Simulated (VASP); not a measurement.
# The defect V_Al1 in a supercell of Al5AgS8 (F-43m), part 5 of 7

Wanted: what the defect V_Al1 costs in Al5AgS8 (F-43m) and how the lattice relaxes round it. The start is a computed cell from the Materials Project.

VASP 6.6.1, plane waves and PAW; the level of theory is named at each step.

So far. Step 5 (Reference Al): The run ended after 2 ionic steps, 0.003 eV below its first step, once forces and stress met EDIFFG = -0.02. Step 5 (Reference Al): Energy at zero smearing: -4.09621 eV.

### 6. Relaxing the defect, spin collinear, charge 0

This step: PBEsol, spin-polarised, with small moments to start from; plane waves and PAW (Al, Ag, S) (VASP 6.6.1).

System of this step: Al19Ag4S32 (V_Al1). The cell holds 55 atoms: 19 Al, 4 Ag and 32 S. Its edges and angles: a = 10.067 Å, b = 10.067 Å, c = 10.067 Å, α = 90.0°, β = 90.0°, γ = 90.0°. It derives from Al5AgS8 (Al5AgS8 (F-43m)). Nearest the centre at fractional (0.500, 0.500, 0.500): S41 at 2.30 Å, S47 at 2.31 Å, S52 at 2.31 Å, S50 at 2.36 Å, Al4 at 4.19 Å, Al7 at 4.19 Å, Al6 at 4.19 Å, Al5 at 4.19 Å.

Atoms within 3.3 Å of the defect's centre start slightly displaced, with symmetry off, so that a distortion can develop. The atoms relax at the host's fixed cell.

Contents of INCAR:

```
SYSTEM = Al19Ag4S32
PREC = Normal
ENCUT = 300
EDIFF = 1E-05
NELM = 120
ISMEAR = 0
SIGMA = 0.05
LREAL = Auto
ALGO = Fast
GGA = PS
ISPIN = 2
MAGMOM = 0 0 0 0 0 0 0 0 0 0 0 0 0 0 0 0 0 0 0 0 0 0 0 0 0 0 0 0 0 0 0 0 0 0 0 0 0 0 0 0 0.6 0 0 0 0 0 0.6 0 0 0.6 0 0.6 0 0 0
LMAXMIX = 4
LORBIT = 11
LWAVE = True
LCHARG = .TRUE.
NCORE = 4
IBRION = 2
NSW = 50
ISIF = 2
EDIFFG = -0.03
POTIM = 0.4
MAXMIX = 40
ISYM = 0
```

Contents of POSCAR:

```
Al19Ag4S32
1.0
   10.0673453480      0.0000000000      0.0000000000
    0.0000000000      0.0000000000    -10.0673453480
    0.0000000000     10.0673453480      0.0000000000
Al Ag S
19 4 32
Direct
    0.1185261100      0.3814738900      0.6185261100
    0.1185261100      0.8814738900      0.1185261100
    0.6185261100      0.3814738900      0.1185261100
    0.6185261100      0.8814738900      0.6185261100
    0.3814738900      0.3814738900      0.8814738900
    0.3814738900      0.8814738900      0.3814738900
    0.8814738900      0.3814738900      0.3814738900
    0.8814738900      0.8814738900      0.8814738900
    0.3814738900      0.1185261100      0.6185261100
    0.3814738900      0.6185261100      0.1185261100
    0.8814738900      0.1185261100      0.1185261100
    0.8814738900      0.6185261100      0.6185261100
    0.1185261100      0.1185261100      0.8814738900
    0.1185261100      0.6185261100      0.3814738900
    0.6185261100      0.1185261100      0.3814738900
    0.6185261100      0.6185261100      0.8814738900
    0.0000000000      0.0000000000      0.5000000000
    0.0000000000      0.5000000000      0.0000000000
    0.5000000000      0.0000000000      0.0000000000
    0.2500000000      0.2500000000      0.2500000000
    0.2500000000      0.7500000000      0.7500000000
    0.7500000000      0.2500000000      0.7500000000
    0.7500000000      0.7500000000      0.2500000000
    0.3861298300      0.1138701700      0.3861298300
    0.3861298300      0.6138701700      0.8861298300
    0.8861298300      0.1138701700      0.8861298300
    0.8861298300      0.6138701700      0.3861298300
    0.1138701600      0.1138701700      0.1138701600
    0.1138701600      0.6138701700      0.6138701600
    0.6138701600      0.1138701700      0.6138701600
    0.6138701600      0.6138701700      0.1138701600
    0.1138701600      0.3861298400      0.3861298300
    0.1138701600      0.8861298400      0.8861298300
    0.6138701600      0.3861298400      0.8861298300
    0.6138701600      0.8861298400      0.3861298300
    0.3861298300      0.3861298400      0.1138701600
    0.3861298300      0.8861298400      0.6138701600
    0.8861298300      0.3861298400      0.6138701600
    0.8861298300      0.8861298400      0.1138701600
    0.3664006400      0.1335993600      0.8664006400
    0.3687476000      0.6333741000      0.3689159400
    0.8664006400      0.1335993600      0.3664006400
    0.8664006400      0.6335993600      0.8664006400
    0.1335993600      0.1335993600      0.6335993600
    0.1335993600      0.6335993600      0.1335993600
    0.6335993600      0.1335993600      0.1335993600
    0.6265509200      0.6325873100      0.6372607500
    0.1335993600      0.3664006400      0.8664006400
    0.1335993600      0.8664006400      0.3664006400
    0.6332748000      0.3631818300      0.3640055800
    0.6335993600      0.8664006400      0.8664006400
    0.3648790200      0.3708269600      0.6335649900
    0.3664006400      0.8664006400      0.1335993600
    0.8664006400      0.3664006400      0.1335993600
    0.8664006400      0.8664006400      0.6335993600
```

Contents of KPOINTS:

```
Automatic mesh
0
Gamma
1 1 1
0 0 0
```

Potentials, in the order of the species: Al, Ag and S (PBE family, release 64).

Command:

```
$ mpirun -np 4 vasp_gam
```

What it wrote:

```text
[banner, memory and clock lines left out]
running    4 mpi-ranks, on    1 nodes
 distrk:  each k-point on    4 cores,    1 groups
 distr:  one band on    4 cores,    1 groups

 POSCAR found type information on POSCAR AlAgS
 POSCAR found :  3 types and      55 ions
 [... a notice as in an earlier step ...]

 LDA part: xc-table for (Slater+PW92), standard interpolation
 POSCAR, INCAR and KPOINTS ok, starting setup
 FFT: planning ... GRIDC
 FFT: planning ... GRID_SOFT
 FFT: planning ... GRID
 WAVECAR not read
 entering main loop
       N       E                     dE             d eps       ncg     rms          rms(c)
DAV:   1     0.173489864082E+04    0.17349E+04   -0.10429E+05   704   0.986E+02
DAV:   2    -0.102514530324E+03   -0.18374E+04   -0.17537E+04   920   0.241E+02
DAV:   3    -0.287473531081E+03   -0.18496E+03   -0.18236E+03   824   0.796E+01
DAV:   4    -0.292756580454E+03   -0.52830E+01   -0.52565E+01   816   0.158E+01
DAV:   5    -0.292917691366E+03   -0.16111E+00   -0.16074E+00   840   0.265E+00    0.385E+01
RMM:   6    -0.281943261244E+03    0.10974E+02   -0.62602E+01   704   0.141E+01    0.330E+01
RMM:   7    -0.280383659085E+03    0.15596E+01   -0.12181E+01   704   0.703E+00    0.174E+01
RMM:   8    -0.280283542319E+03    0.10012E+00   -0.49877E+00   704   0.387E+00    0.589E+00
RMM:   9    -0.280330111556E+03   -0.46569E-01   -0.77857E-01   704   0.178E+00    0.342E+00
RMM:  10    -0.280203087964E+03    0.12702E+00   -0.31513E-01   707   0.111E+00    0.100E+00
RMM:  11    -0.280197147639E+03    0.59403E-02   -0.95526E-02   709   0.551E-01    0.647E-01
RMM:  12    -0.280196133995E+03    0.10136E-02   -0.21547E-02   716   0.274E-01    0.391E-01
RMM:  13    -0.280197808958E+03   -0.16750E-02   -0.66460E-03   726   0.159E-01    0.263E-01
RMM:  14    -0.280199395754E+03   -0.15868E-02   -0.30756E-03   715   0.976E-02    0.186E-01
RMM:  15    -0.280200473188E+03   -0.10774E-02   -0.21042E-03   726   0.769E-02    0.115E-01
RMM:  16    -0.280200961860E+03   -0.48867E-03   -0.74144E-04   731   0.484E-02    0.775E-02
RMM:  17    -0.280201186114E+03   -0.22425E-03   -0.33771E-04   709   0.331E-02    0.587E-02
RMM:  18    -0.280201277833E+03   -0.91718E-04   -0.16032E-04   712   0.231E-02    0.333E-02
RMM:  19    -0.280201294722E+03   -0.16889E-04   -0.62877E-05   576   0.142E-02    0.171E-02
RMM:  20    -0.280201299342E+03   -0.46202E-05   -0.21820E-05   438   0.807E-03
   1 F= -.28020130E+03 E0= -.28017851E+03  d E =-.280201E+03  mag=     2.2210
 curvature:   0.00 expect dE= 0.000E+00 dE for cont linesearch  0.000E+00
 trial: gam= 0.00000 g(F)=  0.104E+01 g(S)=  0.000E+00 ort = 0.000E+00 (trialstep = 0.100E+01)
 search vector abs. value=  0.104E+01
 bond charge predicted
       N       E                     dE             d eps       ncg     rms          rms(c)
DAV:   1    -0.281030457925E+03   -0.82916E+00   -0.18982E+01   752   0.726E+00    0.506E+00
RMM:   2    -0.281083211429E+03   -0.52754E-01   -0.10461E+00   704   0.206E+00    0.201E+00
RMM:   3    -0.281092421493E+03   -0.92101E-02   -0.24189E-01   712   0.913E-01    0.112E+00
RMM:   4    -0.281089014565E+03    0.34069E-02   -0.48312E-02   729   0.412E-01    0.732E-01
RMM:   5    -0.281085379007E+03    0.36356E-02   -0.17982E-02   712   0.230E-01    0.383E-01
RMM:   6    -0.281085110386E+03    0.26862E-03   -0.78495E-03   720   0.143E-01    0.166E-01
RMM:   7    -0.281085289676E+03   -0.17929E-03   -0.16444E-03   733   0.747E-02    0.736E-02
RMM:   8    -0.281085290124E+03   -0.44837E-06   -0.41365E-04   743   0.384E-02    0.427E-02
RMM:   9    -0.281085299042E+03   -0.89183E-05   -0.14960E-04   668   0.217E-02    0.191E-02
RMM:  10    -0.281085300779E+03   -0.17367E-05   -0.41857E-05   495   0.118E-02
   2 F= -.28108530E+03 E0= -.28105603E+03  d E =-.884001E+00  mag=     1.8211
[... from here on, the cycles between the ionic steps are left out ...]
   3 F= -.28160763E+03 E0= -.28159346E+03  d E =-.140634E+01  mag=     2.5903
   4 F= -.28160826E+03 E0= -.28159380E+03  d E =-.140696E+01  mag=     2.5685
   5 F= -.28169637E+03 E0= -.28168371E+03  d E =-.881135E-01  mag=     2.6394
   6 F= -.28169746E+03 E0= -.28168497E+03  d E =-.892028E-01  mag=     2.6445
   7 F= -.28170758E+03 E0= -.28169504E+03  d E =-.101158E-01  mag=     2.6396
   8 F= -.28171221E+03 E0= -.28169956E+03  d E =-.147478E-01  mag=     2.6355
   9 F= -.28171638E+03 E0= -.28170411E+03  d E =-.416936E-02  mag=     2.6537
  10 F= -.28171707E+03 E0= -.28170515E+03  d E =-.485935E-02  mag=     2.6672
  11 F= -.28171714E+03 E0= -.28170512E+03  d E =-.493024E-02  mag=     2.6618
 curvature:  -1.59 expect dE=-0.239E-02 dE for cont linesearch -0.119E-04
 trial: gam= 0.39695 g(F)=  0.150E-02 g(S)=  0.000E+00 ort = 0.192E-03 (trialstep = 0.183E+01)
 search vector abs. value=  0.243E-02
 bond charge predicted
       N       E                     dE             d eps       ncg     rms          rms(c)
DAV:   1    -0.281717582371E+03   -0.44710E-03   -0.75233E-01   704   0.155E+00    0.359E-01
RMM:   2    -0.281719356234E+03   -0.17739E-02   -0.16804E-02   704   0.298E-01    0.394E-01
RMM:   3    -0.281718902259E+03    0.45397E-03   -0.20646E-03   704   0.114E-01    0.166E-01
RMM:   4    -0.281718855019E+03    0.47240E-04   -0.86201E-04   708   0.565E-02    0.895E-02
RMM:   5    -0.281718861178E+03   -0.61583E-05   -0.20850E-04   749   0.294E-02    0.554E-02
RMM:   6    -0.281718858918E+03    0.22600E-05   -0.36961E-05   496   0.135E-02
  12 F= -.28171886E+03 E0= -.28170716E+03  d E =-.172125E-02  mag=     2.6734
 trial-energy change:   -0.001721  1 .order   -0.001771   -0.002893   -0.000649
 step:   2.4779(harm=  2.3609)  dis= 0.00388  next Energy=  -281.718971 (dE=-0.183E-02)
 reached required accuracy - stopping structural energy minimisation
 writing wavefunctions
```

It took 11 min on 4 MPI ranks of AMD EPYC 7R43, shared host; peak memory 0.73 GiB; 45 min of CPU time.

From OUTCAR (step 6):

```text
   k-points           NKPTS =      1   k-points in BZ     NKDIM =      1   number of bands    NBANDS=    176

   NELECT =     293.0000    total number of electrons

 E-fermi :   5.2143

 spin component 1
 k-point     1 :       0.0000    0.0000    0.0000
  band No.  band energies     occupation
    ...
    145       4.8780      1.00000
    146       5.1557      0.95117
    147       5.1579      0.94449
    148       5.1590      0.94085
    149       7.1988      0.00000
    150       7.1999      0.00000
    151       7.2010      0.00000
    152       7.4295      0.00000
    153       8.1469      0.00000
    154       8.6556      0.00000
    ...

 spin component 2
 k-point     1 :       0.0000    0.0000    0.0000
  band No.  band energies     occupation
    ...
    141       4.8117      1.00000
    142       4.8157      1.00000
    143       4.9525      1.00000
    144       4.9530      1.00000
    145       4.9560      1.00000
    146       5.2687      0.06183
    147       5.2716      0.05235
    148       5.2726      0.04932
    149       7.2337      0.00000
    150       7.2348      0.00000
    ...

  Total        0.0735162      0.1945722      0.1251334     -0.0622630     -0.0809357      0.0600478
  in kB        0.1154380      0.3055248      0.1964894     -0.0977678     -0.1270884      0.0942893
  external PRESSURE =       0.2058174 kB  Pullay stress =       0.0000000 kB

 POSITION                                       TOTAL-FORCE (eV/Angst)
 -----------------------------------------------------------------------------------
      1.29123      6.26804     -3.80256        -0.010973     -0.000031     -0.001228
      1.21388      1.21401     -8.85313        -0.002531      0.000264      0.002815
      6.26734      1.29165     -3.79616        -0.001701     -0.005554     -0.002676
      6.26256      6.27105     -8.77330         0.000590     -0.002753     -0.009835
      3.79668      8.77385     -3.80289         0.000739      0.008566     -0.000106
      3.79968      3.80202     -8.77326        -0.000911     -0.004586     -0.007203
      8.77403      3.79820     -3.79843         0.001124      0.000661      0.001355
      8.85384      8.85275     -8.85324        -0.000897     -0.001299     -0.001445
      3.79856      6.26573     -1.29972        -0.004381      0.003333      0.011539
      3.80065      1.29946     -6.26693        -0.001097     -0.009629     -0.003600
      8.85424      1.21342     -1.21303        -0.001529     -0.000045      0.001793
      8.76616      6.26801     -6.26599         0.007209      0.006605     -0.004916
      1.21393      8.85311     -1.21349        -0.000595     -0.001063      0.000584
      1.29316      3.80327     -6.26817        -0.013825     -0.001913     -0.001071
      6.26884      3.79943     -1.28983        -0.000466      0.000144      0.003111
      6.26486      8.77701     -6.26776        -0.004090      0.007997     -0.001705
     10.06702      5.03471    -10.06561        -0.003427      0.003758     -0.003778
     10.06725      0.00044     -5.03470        -0.002973      0.004228     -0.001791
      5.03207     10.06666     -0.00020        -0.005679      0.003100     -0.001966
      2.53072      2.53137     -2.53116         0.012909      0.015775     -0.014304
      2.53079      7.53520     -7.53526         0.013725     -0.009941      0.015002
      7.53551      7.53657     -2.53068        -0.015314     -0.010553     -0.013855
      7.53688      2.53133     -7.53630        -0.018399      0.011838      0.011375
      3.88979      3.88929     -1.11248         0.007802      0.002984     -0.003420
[...]
-----------------------------------------------------------------------------------
    total drift:                                0.004985     -0.011377      0.016111

  FREE ENERGIE OF THE ION-ELECTRON SYSTEM (eV)
  ---------------------------------------------------
  free  energy   TOTEN  =      -281.7188589175 eV

  energy  without entropy=     -281.6954533837  energy(sigma->0) =     -281.70715615

 magnetization (x)
# of ion       s       p       d       tot
------------------------------------------
    1        0.002   0.003   0.000   0.005
    2        0.003   0.001   0.000   0.004
    3        0.002   0.003   0.000   0.005
    4        0.002   0.003   0.000   0.005
    5        0.002   0.003   0.000   0.005
    6        0.002   0.003   0.000   0.005
    7        0.002   0.003   0.000   0.005
    8        0.003   0.001   0.000   0.004
    9        0.002   0.003   0.000   0.005
   10        0.002   0.003   0.000   0.005
   11        0.003   0.001   0.000   0.004
   12        0.002   0.003   0.000   0.005
   13        0.003   0.001   0.000   0.004
   14        0.002   0.003   0.000   0.005
   15        0.002   0.003   0.000   0.005
   16        0.002   0.003   0.000   0.005
   17       -0.000   0.000   0.000   0.000
   18       -0.000   0.000   0.000   0.000
   19       -0.000   0.000   0.000   0.000
   20       -0.001   0.026   0.089   0.114
   21       -0.001   0.026   0.089   0.114
   22       -0.001   0.026   0.089   0.114
   23       -0.001   0.026   0.089   0.114
[...]
--------------------------------------------------
tot          0.064   1.391   0.356   1.812

[... 5 parts as in an earlier step ...]

[... 4 further parts left out ...]
```

The steps of the relaxation:

```tsv
step	energy less that of the first step (eV)	largest force (eV/Å)
1	0.0000	1.3894
2	-0.8840	1.0076
3	-1.4063	0.4270
4	-1.4070	0.4177
5	-1.4951	0.1426
6	-1.4962	0.1477
7	-1.5063	0.0755
8	-1.5109	0.0823
9	-1.5151	0.0431
10	-1.5158	0.0552
11	-1.5158	0.0494
12	-1.5176	0.0249
```

The atoms that moved most (Å):

```tsv
atom	dx	dy	dz	length
S47	0.125	0.028	-0.071	0.147
S41	-0.084	-0.083	-0.063	0.134
S52	-0.049	0.061	0.101	0.127
Al12	-0.108	0.041	-0.039	0.122
Al9	-0.042	0.039	-0.106	0.121
Al10	-0.040	0.106	-0.040	0.120
Al7	-0.100	-0.042	0.042	0.116
Al4	0.036	0.044	0.101	0.116
```

This step gave:

```yaml
electronic_cycles: 101
electrons: 293
free_energy_toten: -281.7189 eV
energy_at_zero_smearing: -281.7072 eV
fermi_energy: 5.214 eV
moment_of_the_cell_from_the_last_line_of_the_log: 2.673 μB
```

Spin moment in the PAW sphere by element, in μB:

```tsv
element	atoms	mean	spread (r.m.s.)	least	largest
Al	19	0.004	0.002	0.000	0.005
Ag	4	0.114	0.000	0.114	0.114
S	32	0.040	0.032	0.008	0.079
```

The atoms nearest the centre:

```tsv
atom	distance (Å)	spin moment in the PAW sphere (μB)
S41	2.43	0.017
S47	2.43	0.017
S52	2.43	0.017
S50	2.44	0.017
Al12	4.12	0.005
Al10	4.12	0.005
Al9	4.12	0.005
Al6	4.13	0.005
Al4	4.13	0.005
Al14	4.13	0.005
Al5	4.13	0.005
Al7	4.13	0.005
Al1	4.13	0.005
Al16	4.13	0.005
```

Spin density in the ac plane at fractional y = 0.500, through the centre, with atoms of Al within 0.45 Å of it.

Values in units of 1e-3 e/Å³, 13 rows by 16 columns, each cell a mean:
```
 0.1  0.4  0.4  0.0  0.0  2.1  5.2  2.1  1.0  4.8  3.3  0.3  0.0  0.3  0.4  0.2
 0.2  0.8  1.0  0.3  0.6  4.9  8.9  3.0  1.4  7.8  7.0  1.3  0.2  0.8  0.9  0.4
 0.0  0.2  0.4  0.2  0.2  1.0  1.2  0.1 -0.1  0.9  1.3  0.4  0.1  0.4  0.3  0.1
-0.1  0.7  0.9  0.2  0.3  0.5  0.2 -0.1 -0.1  0.1  0.5  0.4  0.1  0.6  0.9  0.1
 1.0  7.0  5.5  0.8  0.3  1.0  0.6  0.1  0.0  0.4  0.9  0.6  0.4  3.7  7.8  2.6
 1.4  6.8  4.2  0.3  0.0  0.3  0.1  0.0  0.0  0.1  0.3  0.1  0.0  2.5  7.2  3.0
 0.1  1.6  0.6 -0.2 -0.1  0.0  0.0  0.0  0.0  0.0  0.0  0.0 -0.2  0.2  1.6  0.6
 1.7  8.5  5.6  0.5  0.0  0.4  0.3  0.0  0.0  0.2  0.4  0.2  0.1  3.5  9.1  3.8
 0.5  4.9  4.2  0.7  0.4  1.0  0.6  0.1  0.0  0.4  1.0  0.6  0.3  2.9  5.5  1.7
-0.1  0.2  0.4  0.1  0.2  0.3  0.1 -0.1 -0.1  0.0  0.3  0.3  0.1  0.3  0.4 -0.1
 0.1  0.4  0.7  0.3  0.3  1.9  2.6  0.5  0.0  2.1  2.4  0.6  0.2  0.6  0.5  0.2
 0.2  0.7  0.9  0.2  0.5  5.0 10.0  3.7  1.8  8.9  7.5  1.3  0.1  0.7  0.9  0.4
 0.1  0.3  0.3  0.0 -0.1  0.8  2.8  1.1  0.4  2.7  1.6  0.0 -0.1  0.2  0.3  0.1
```
Columns run along a (10.1 Å), rows up along c (10.1 Å). Atoms in or near the plane, at fractional coordinates: Al at (0.00, 0.00).

Valence density in the ac plane at fractional y = 0.500, through the centre, with atoms of Al within 0.45 Å of it. It is the smooth field of the valence electrons, not physical close to the nuclei.

Ten even steps from '0' (0.01 e/Å³) to '9' (0.51 e/Å³), each cell a mean:
```
0232100012442112343210012321
2333211124775323676311112333
2333211136996334898421123332
1122211125775324676311122221
0011110012332112333210011110
0011100001111000111100011100
1122210001110000011100112211
2345421111110000111111235532
3479742111210000112111369963
3479742111110000011111258863
2345421000000000000000135532
1123310000000000000000123321
1234321000000000000000124421
2367631001100000011001247753
3589842111110000111111369964
2467631111210000111111257753
1233321001110000111100123321
0011110001110000111000011110
0011100011221101222100011100
0112211123553222454211112211
1223211136886334797421122322
2333211135886334797421123333
2333210123553223454310012332
0122100012332111233100012220
```
Columns run along a (10.1 Å), rows up along c (10.1 Å). Atoms in or near the plane, at fractional coordinates: Al at (0.00, 0.00).

The run ended after 12 ionic steps, 1.518 eV below its first step, once the forces on the free atoms met EDIFFG = -0.03.

The 4 first neighbours (S) lie 2.33 Å from the site in the perfect crystal and 2.43 Å on average after the relaxation (+4.5 %).

[end of part 5 of 7]

[Lines on the potential files, build, host, timing and source positions are cut from VASP's logs without a mark.]

[Logs are printed without paths, hosts, clocks, repeated set-up lines and the standing remarks that a program may print on its own settings, such as how far it seeks lower states.]

[Hosts, paths, dates, database ids (printed as entryN), source tags and the programs' standing remarks are cut or masked in the printed files.]

[In band tables of VASP the shares of atoms and orbitals are scaled to a sum of 1 inside the atoms' spheres.]

[Runs that stopped without an error message from VASP are left out.]
